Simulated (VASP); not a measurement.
Method: PBE GGA, VASP's PBE PAW potentials (set 64) (plane waves; VASP).

VASP ran on this input.

### INCAR
```
! general
SYSTEM  = TiSe2
PREC    = Accurate
ENCUT   = 300
LREAL   = .False.
LASPH   = .True.

! electronic loop
EDIFF   = 1E-6
NELM    = 100
ALGO    = Normal
LMAXMIX = 4

! smearing
ISMEAR  = 0
SIGMA   = 0.136

! functional
GGA     = PE

! ions
ISIF    = 2

! output
LWAVE   = .False.
LCHARG  = .False.
```

File POSCAR:
```
TiSe2
1
    3.5433350000     0.0000000000     0.0000000000
   -1.7716680000     3.0686190000     0.0000000000
    0.0000000000     0.0000000000    12.9400090000
Ti Se
1 2
Direct
  0.0000000000   0.0000000000   0.5000000000
  0.3333330000   0.6666670000   0.6136010000
  0.6666670000   0.3333330000   0.3863990000
```

**KPOINTS**
```
Automatic mesh
0
Gamma
6 6 1
0 0 0
```

POTCAR, in this order: Ti_sv Se (PBE.64 set). Program: vasp_std.

The resulting files:

OSZICAR:
```
       N       E                     dE             d eps       ncg     rms          rms(c)
DAV:   1     0.132726609087E+03    0.13273E+03   -0.97008E+03   272   0.887E+02
DAV:   2    -0.435253895451E+01   -0.13708E+03   -0.13552E+03   288   0.257E+02
DAV:   3    -0.205273991549E+02   -0.16175E+02   -0.16071E+02   400   0.764E+01
DAV:   4    -0.211454722048E+02   -0.61807E+00   -0.61772E+00   304   0.142E+01
DAV:   5    -0.211814260240E+02   -0.35954E-01   -0.35953E-01   352   0.234E+00    0.128E+01
DAV:   6    -0.194645808371E+02    0.17168E+01   -0.40649E+01   320   0.480E+01    0.110E+01
DAV:   7    -0.185464244463E+02    0.91816E+00   -0.27755E+01   344   0.355E+01    0.548E+00
DAV:   8    -0.181695609743E+02    0.37686E+00   -0.50938E+00   280   0.167E+01    0.206E+00
DAV:   9    -0.181151303374E+02    0.54431E-01   -0.34363E-01   280   0.477E+00    0.620E-01
DAV:  10    -0.181121473832E+02    0.29830E-02   -0.34635E-02   312   0.126E+00    0.181E-01
DAV:  11    -0.181115674775E+02    0.57991E-03   -0.46207E-03   280   0.477E-01    0.140E-01
DAV:  12    -0.181109860311E+02    0.58145E-03   -0.22772E-03   320   0.304E-01    0.435E-02
DAV:  13    -0.181109614737E+02    0.24557E-04   -0.56103E-04   296   0.111E-01    0.291E-02
DAV:  14    -0.181111869374E+02   -0.22546E-03   -0.37531E-04   264   0.936E-02    0.207E-02
DAV:  15    -0.181115214636E+02   -0.33453E-03   -0.70316E-05   296   0.708E-02    0.266E-02
DAV:  16    -0.181115788861E+02   -0.57422E-04   -0.11871E-04   320   0.737E-02    0.752E-03
DAV:  17    -0.181116201037E+02   -0.41218E-04   -0.38675E-06   264   0.134E-02    0.600E-03
DAV:  18    -0.181116263908E+02   -0.62870E-05   -0.34780E-06   216   0.116E-02    0.209E-03
DAV:  19    -0.181116285392E+02   -0.21485E-05   -0.31601E-07   184   0.409E-03    0.853E-04
DAV:  20    -0.181116287313E+02   -0.19205E-06   -0.41493E-08   112   0.159E-03
   1 F= -.18111629E+02 E0= -.18105838E+02  d E =-.115819E-01
```

File OUTCAR:
```
------------------------ aborting loop because EDIFF is reached ----------------------------------------
  FORCE on cell =-STRESS in cart. coord.  units (eV):
  Direction    XX          YY          ZZ          XY          YZ          ZX
  --------------------------------------------------------------------------------------
  Total        1.1750163      1.1750169      2.6601129     -0.0000002      0.0000000      0.0000000
  in kB       13.3802644     13.3802720     30.2915080     -0.0000022      0.0000000      0.0000000
  external PRESSURE =      19.0173481 kB  Pullay stress =       0.0000000 kB
  volume of cell :      140.70
      direct lattice vectors                 reciprocal lattice vectors
     3.543335000  0.000000000  0.000000000     0.282219999  0.162939792  0.000000000
    -1.771668000  3.068619000  0.000000000     0.000000000  0.325879492  0.000000000
     0.000000000  0.000000000 12.940009000     0.000000000  0.000000000  0.077279699
  FREE ENERGIE OF THE ION-ELECTRON SYSTEM (eV)
  ---------------------------------------------------
  free  energy   TOTEN  =       -18.1116287313 eV

  energy  without entropy=      -18.1000468214  energy(sigma->0) =      -18.10583778
```
(Selected blocks of OUTCAR.)

At this cut-off the stress carries a Pulay error, which pulls relaxed volumes low. The cell holds a wide vacuum, so values per volume refer to the whole cell.

The cell is a sheet with vacuum, built from a generated structure.
